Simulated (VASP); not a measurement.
# LaSi3Ir: structure and properties in VASP, part 3 of 6

How well does r2SCAN reproduce what experiment finds for LaSi3Ir? The cell is relaxed first, and properties follow on it. The start is a cell from a database of measured crystal structures.

VASP 6.6.1; r2SCAN; plane waves and PAW (La, Si, Ir).

So far. Step 3 (Single point with fields (r2SCAN)): In this run the pressure is -0.03 GPa, small enough to go on. Step 4 (Band structure (r2SCAN)): There is no gap at this level.

### 5. Density of states (r2SCAN)

Here the states are counted by energy and projected on the atoms. The mesh is finer than in the run before.

INCAR

```
SYSTEM = LaSi3Ir
PREC = Accurate
ENCUT = 400
EDIFF = 1E-06
NELM = 100
ISMEAR = -5
SIGMA = 0.05
LREAL = .FALSE.
ALGO = Normal
METAGGA = R2SCAN
LASPH = .TRUE.
NBANDS = 31
LORBIT = 11
LWAVE = .FALSE.
LCHARG = .FALSE.
KPAR = 4
NEDOS = 2001
```

POSCAR

```
LaSi3Ir
1.0
   -2.1422144909      2.1422144909      4.9392675698
    2.1422144909     -2.1422144909      4.9392675698
    2.1422144909      2.1422144909     -4.9392675698
La Si Ir
1 3 1
Direct
    0.9987465008      0.9987465008      0.0000000000
    0.7620449503      0.2620449503      0.5000000000
    0.2620449503      0.7620449503      0.5000000000
    0.4128039987      0.4128039987      0.0000000000
    0.6538596000      0.6538596000      0.0000000000
```

KPOINTS

```
Automatic mesh
0
Gamma
9 9 9
0 0 0
```

PAW data sets: La, Si and Ir (PBE family, release 64).

Launch:

```
$ mpirun -np 4 vasp_std
```

What it wrote:

```text
[... set-up lines as in an earlier step ...]
 entering main loop
       N       E                     dE             d eps       ncg     rms          rms(c)
DAV:   1     0.119693987588E+03    0.11969E+03   -0.10132E+04  4985   0.106E+03
DAV:   2    -0.920838323889E+02   -0.21178E+03   -0.17503E+03  4883   0.233E+02
DAV:   3    -0.118655071157E+03   -0.26571E+02   -0.24355E+02  5846   0.861E+01
DAV:   4    -0.120508409819E+03   -0.18533E+01   -0.18335E+01  7978   0.226E+01
DAV:   5    -0.120562671371E+03   -0.54262E-01   -0.54166E-01  6621   0.342E+00    0.167E+01
DAV:   6    -0.113429710915E+03    0.71330E+01   -0.77922E+00  7956   0.220E+01    0.588E+00
DAV:   7    -0.112926985243E+03    0.50273E+00   -0.21576E+00  7564   0.132E+01    0.483E+00
DAV:   8    -0.112950139350E+03   -0.23154E-01   -0.34520E-01  7605   0.311E+00    0.155E+00
DAV:   9    -0.112937577403E+03    0.12562E-01   -0.11541E-01  7726   0.315E+00    0.733E-01
DAV:  10    -0.112938950085E+03   -0.13727E-02   -0.25124E-02  7381   0.103E+00    0.192E-01
DAV:  11    -0.112937909796E+03    0.10403E-02   -0.29672E-03  7422   0.415E-01    0.117E-01
DAV:  12    -0.112937912208E+03   -0.24124E-05   -0.40975E-04  7815   0.149E-01    0.336E-02
DAV:  13    -0.112938001670E+03   -0.89462E-04   -0.49560E-05  7328   0.404E-02    0.148E-02
DAV:  14    -0.112938004594E+03   -0.29241E-05   -0.34297E-06  6076   0.106E-02    0.595E-03
DAV:  15    -0.112938004794E+03   -0.20024E-06   -0.14674E-06  4624   0.644E-03
   1 F= -.11293800E+03 E0= -.11293800E+03  d E =0.000000E+00
 -----------------------------------------------------------------------------
|                                                                             |
|           W    W    AA    RRRRR   N    N  II  N    N   GGGG   !!!           |
|           W    W   A  A   R    R  NN   N  II  NN   N  G    G  !!!           |
|           W    W  A    A  R    R  N N  N  II  N N  N  G       !!!           |
|           W WW W  AAAAAA  RRRRR   N  N N  II  N  N N  G  GGG   !            |
|           WW  WW  A    A  R   R   N   NN  II  N   NN  G    G                |
|           W    W  A    A  R    R  N    N  II  N    N   GGGG   !!!           |
|                                                                             |
|     Tetrahedron method does not include variations of the Fermi             |
|     occupations, so forces and stress will be inaccurate. We suggest        |
|     using a different smearing scheme ISMEAR = 1 or 2 for metals in         |
|     relaxations.                                                            |
|                                                                             |
 -----------------------------------------------------------------------------
```

The job ended after 2.7 min (4 MPI ranks of Intel Xeon 6975P-C (Granite Rapids), shared host; peak memory 1.4 GiB; 8.5 min of CPU time).

Parts of OUTCAR (step 5):

```text
   k-points           NKPTS =     75   k-points in BZ     NKDIM =     75   number of bands    NBANDS=     31

   NELECT =      32.0000    total number of electrons

 E-fermi :   9.4863

 k-point     1 :       0.0000    0.0000    0.0000
  band No.  band energies     occupation
    ...
     13       6.6107      2.00000
     14       7.7610      2.00000
     15       7.7610      2.00000
     16       9.5223      1.72087
     17       9.5223      1.39918
     18      10.8319      0.00000
     19      11.6360      0.00000
     20      11.9526      0.00000
     21      12.1075      0.00000
     22      12.1075      0.00000
    ...

  Total        0.0475046      0.0475046      0.1471698      0.0000000      0.0000000      0.0000000
  in kB        0.8394555      0.8394555      2.6006437      0.0000000      0.0000000      0.0000000
  external PRESSURE =       1.4265182 kB  Pullay stress =       0.0000000 kB

 POSITION                                       TOTAL-FORCE (eV/Angst)
 -----------------------------------------------------------------------------------
      0.00000      0.00000      9.86615         0.000000      0.000000     -0.029548
      0.00000      2.14221      2.58862         0.000000     -0.000000     -0.015439
      2.14221      0.00000      2.58862        -0.000000      0.000000     -0.015439
      0.00000      0.00000      4.07790         0.000000      0.000000     -0.016322
      0.00000      0.00000      6.45918        -0.000000     -0.000000      0.076748
 -----------------------------------------------------------------------------------
    total drift:                               -0.000010     -0.000010     -0.004206

  FREE ENERGIE OF THE ION-ELECTRON SYSTEM (eV)
  ---------------------------------------------------
  free  energy   TOTEN  =      -112.9380047941 eV

  energy  without entropy=     -112.9380047941  energy(sigma->0) =     -112.93800479

[... 6 parts as in an earlier step ...]

[... 10 further parts left out ...]
```

With tetrahedra the forces and stress of a metal are not exact derivatives of the energy.

Numbers from this step:

- irreducible k-points: 75
- free energy (TOTEN): -112.9380 eV
- Fermi energy: 9.486 eV
- pressure: 0.1427 GPa
- DOS at the Fermi level: 1.338 states/eV/cell

The density of states has structure finer than the step of the table below, so its rows give means over 1 eV, whole bins alone (the curve runs from -12.0 to 2.96 eV). Peaks (eV: height): total -3.0: 7.61, 2.6: 19.1, 2.7: 19.3, 2.9: 20.1; La f 2.8: 15.7, 2.9: 17.2; Ir d -4.9: 3.15, -4.4: 2.13, -3.2: 2.68, -3.0: 3.47; Si p -5.2: 1, -5.0: 1.13, -3.0: 0.717, -2.3: 0.693; La d -1.4: 0.361, 2.4: 0.873, 2.6: 1.00, 2.9: 0.544.

States under -12.0 eV and over 3.0 eV are left out. Table of density of states by energy, zero at the Fermi level; means over each step; 7 of 8 lines; values in states/eV/cell:

```csv
energy (eV),total,La f,Ir d,Si p,La d,Ir p,Si s
-11,1.14,2.3e-4,0.0248,0.0304,0.00627,0.0208,0.390
-10,0.679,3.5e-4,0.0253,0.0285,0.00745,0.0125,0.223
-9,1.33,0.00127,0.0847,0.0579,0.0177,0.0292,0.414
-8,1.31,0.00309,0.141,0.0600,0.0193,0.0387,0.408
-7,1.25,0.00504,0.209,0.0646,0.0165,0.0488,0.376
-6,0.906,0.00285,0.211,0.163,0.0131,0.0147,0.0261
-5,3.86,0.00991,1.58,0.599,0.0656,0.0676,0.0561
-4,3.10,0.00899,1.51,0.370,0.0540,0.0454,0.0325
-3,4.14,0.0196,1.96,0.407,0.146,0.111,0.0788
-2,3.20,0.0351,0.942,0.419,0.181,0.184,0.0571
-1,2.05,0.0467,0.410,0.267,0.154,0.157,0.0697
0,1.44,0.0743,0.237,0.210,0.100,0.107,0.0477
1,1.64,0.178,0.165,0.180,0.194,0.0637,0.0502
2,4.18,1.66,0.325,0.219,0.517,0.0301,0.0950
```

Force by atom:

```csv
atom,x (eV/Å),y (eV/Å),z (eV/Å),size
La1,0.0000,0.0000,-0.0295,0.0295
Si2,0.0000,0.0000,-0.0154,0.0154
Si3,0.0000,0.0000,-0.0154,0.0154
Si4,0.0000,0.0000,-0.0163,0.0163
Ir5,0.0000,0.0000,0.0767,0.0767
```

The finer mesh and the other smearing move the Fermi level by -0.07 eV from the 6×6×6 run, one measure of the sampling error in the zero of the bands above. Of the states within 0.3 eV of the Fermi level, the largest shares in the PAW spheres are Ir d 16 %, Si p 15 % and Ir p 8 %. The rest lies in smaller channels or between the spheres.

(Part 3 of 6 ends here.)

[Lines on the potential files, build, host, timing and source positions are cut from VASP's logs without a mark.]

[Logs are printed without paths, hosts, clocks, repeated set-up lines and the standing remarks that a program may print on its own settings, such as how far it seeks lower states.]

[Hosts, paths, dates, database ids (printed as entryN), source tags and the programs' standing remarks are cut or masked in the printed files.]

[A measured line is paired with the nearest computed mode of its activity, which favours agreement.]

[In band tables of VASP the shares of atoms and orbitals are scaled to a sum of 1 inside the atoms' spheres.]
